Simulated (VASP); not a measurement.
Output of a VASP run:

**OSZICAR**
```
       N       E                     dE             d eps       ncg     rms          rms(c)
DAV:   1     0.765818088232E+01    0.76582E+01   -0.38254E+03  1168   0.859E+02
DAV:   2    -0.154501773165E+02   -0.23108E+02   -0.21715E+02  1648   0.118E+02
DAV:   3    -0.157460068662E+02   -0.29583E+00   -0.29586E+00  1472   0.159E+01
DAV:   4    -0.157469061272E+02   -0.89926E-03   -0.88748E-03  1768   0.744E-01
DAV:   5    -0.157469072501E+02   -0.11229E-05   -0.11230E-05  1560   0.168E-02    0.520E+00
DAV:   6    -0.144219916281E+02    0.13249E+01   -0.30425E+00  1272   0.100E+01    0.241E+00
DAV:   7    -0.142425135799E+02    0.17948E+00   -0.10906E+00  1496   0.606E+00    0.832E-01
DAV:   8    -0.142464526950E+02   -0.39391E-02   -0.29048E-02  1200   0.165E+00    0.191E-01
DAV:   9    -0.142457904942E+02    0.66220E-03   -0.66894E-03  1392   0.494E-01    0.699E-02
DAV:  10    -0.142457887364E+02    0.17578E-05   -0.15478E-04  1504   0.115E-01    0.258E-02
DAV:  11    -0.142457923065E+02   -0.35701E-05   -0.19239E-05  1512   0.398E-02    0.442E-03
DAV:  12    -0.142457922536E+02    0.52962E-07   -0.48222E-07   960   0.589E-03
   1 F= -.14245792E+02 E0= -.14245398E+02  d E =-.118132E-02
```

### OUTCAR
```
------------------------ aborting loop because EDIFF is reached ----------------------------------------
  FORCE on cell =-STRESS in cart. coord.  units (eV):
  Direction    XX          YY          ZZ          XY          YZ          ZX
  --------------------------------------------------------------------------------------
  Total       -2.2390415     -2.2390412     -0.3911604      0.0000000      0.0000000      0.0000000
  in kB     -132.1572590   -132.1572397    -23.0878622      0.0000000      0.0000000      0.0000000
  external PRESSURE =     -95.8007870 kB  Pullay stress =       0.0000000 kB
  volume of cell :       27.14
      direct lattice vectors                 reciprocal lattice vectors
     1.535100000 -2.658871000  0.000000000     0.325711680 -0.188049740  0.000000000
     1.535100000  2.658871000  0.000000000     0.325711680  0.188049740  0.000000000
     0.000000000  0.000000000  3.325200000     0.000000000  0.000000000  0.300733790
 POSITION                                       TOTAL-FORCE (eV/Angst)
 -----------------------------------------------------------------------------------
      0.00000      0.00000      0.00000         0.000000      0.000000      0.000000
      1.53510      0.88629      1.66260        -0.000000     -0.000000      0.000000
      1.53510     -0.88629      1.66260         0.000000      0.000000      0.000000
 -----------------------------------------------------------------------------------
    total drift:                                0.000000     -0.000000      0.000000
  FREE ENERGIE OF THE ION-ELECTRON SYSTEM (eV)
  ---------------------------------------------------
  free  energy   TOTEN  =       -14.2457922536 eV

  energy  without entropy=      -14.2446109347  energy(sigma->0) =      -14.24539848
```
(Selected blocks of OUTCAR.)

### POSCAR
```
AlB2
1
    1.5351000000    -2.6588710000     0.0000000000
    1.5351000000     2.6588710000     0.0000000000
    0.0000000000     0.0000000000     3.3252000000
Al B
1 2
Direct
  0.0000000000   0.0000000000   0.0000000000
  0.3333330000   0.6666670000   0.5000000000
  0.6666670000   0.3333330000   0.5000000000
```

**Question.** Write an INCAR and KPOINTS that could have produced this output.

**Answer.** One answer among several that fit: the input of the run itself, optB88-vdW, plane waves, VASP's PBE PAW potentials (set 64).

File KPOINTS:
```
Automatic mesh
0
Gamma
10 10 8
0 0 0
```

### INCAR
```
# general
SYSTEM   = AlB2
PREC     = Accurate
ENCUT    = 520   # plane-wave cut-off (eV)
LREAL    = .False.   # projection in real space or not
LASPH    = .True.

# electronic loop
EDIFF    = 1E-6   # SCF stop (eV)
NELM     = 100
ALGO     = Normal

# smearing
ISMEAR   = 1   # Methfessel-Paxton
SIGMA    = 0.1   # width (eV)

# functional
GGA      = BO
LUSE_VDW = .True.
AGGAC    = 0.0
PARAM1   = 0.1833333333
PARAM2   = 0.22

# ions
ISIF     = 2   # forces and stress, cell fixed

# output
LWAVE    = .False.
LCHARG   = .False.
```

POTCAR, in this order: Al B (PBE.64 set). Program: vasp_std.

The compound is AlB2 in the AlB2 type structure. The cell was not relaxed at this level. The run is one of a series of settings (AGGAC = 0.0, GGA = BO, LUSE_VDW = .TRUE., PARAM1 = 0.1833333333, PARAM2 = 0.22 against the base run), some of them coarse on purpose. The electron count is odd and the run is not spin-polarised, which forces a metal.
